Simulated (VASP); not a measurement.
A convergence study with VASP on CuI (zinc blende): one setting is varied, all else stays as given below, so the limit is that of these other settings. Each run relaxes cell and ions from the cell shown.

```
CELL_PARAMETERS angstrom
      0.00000     3.02500     3.02500
      3.02500     0.00000     3.02500
      3.02500     3.02500     0.00000
ATOMIC_POSITIONS crystal
  Cu 0.00000 0.00000 0.00000
  I  0.25000 0.25000 0.25000
```

Level of theory: PBE GGA, VASP's PBE PAW potentials (set 64) (plane waves; VASP). The tightest run used: 550 eV cut-off, 12×12×12 Γ-centred mesh, Gaussian smearing of 0.050 eV, potentials Cu I.

Gaps are read on the run's mesh, which can miss a band edge.

```json
[
 {"setting": "2×2×2 mesh", "relaxed volume (Å³/atom)": "31.547", "E (eV/atom)": "-2.3864", "gap on the mesh (eV)": "0.889", "irreducible k-points": "3"},
 {"setting": "3×3×3 mesh", "relaxed volume (Å³/atom)": "28.841", "E (eV/atom)": "-2.7067", "gap on the mesh (eV)": "1.051", "irreducible k-points": "4"},
 {"setting": "4×4×4 mesh", "relaxed volume (Å³/atom)": "28.287", "E (eV/atom)": "-2.7649", "gap on the mesh (eV)": "1.100", "irreducible k-points": "8"},
 {"setting": "5×5×5 mesh", "relaxed volume (Å³/atom)": "28.174", "E (eV/atom)": "-2.7772", "gap on the mesh (eV)": "1.113", "irreducible k-points": "10"}
]
```

Task: These are the cheaper rows. Estimate the results at 12×12×12 mesh, and how far the last row shown lies from them.

Result: 
```csv
quantity,tightest run,last row shown is off by
relaxed volume (Å³/atom),28.124,0.050
E (eV/atom),-2.7815,0.0042
gap on the mesh (eV),1.119,-0.006
```

The compound is CuI in the zinc blende structure.
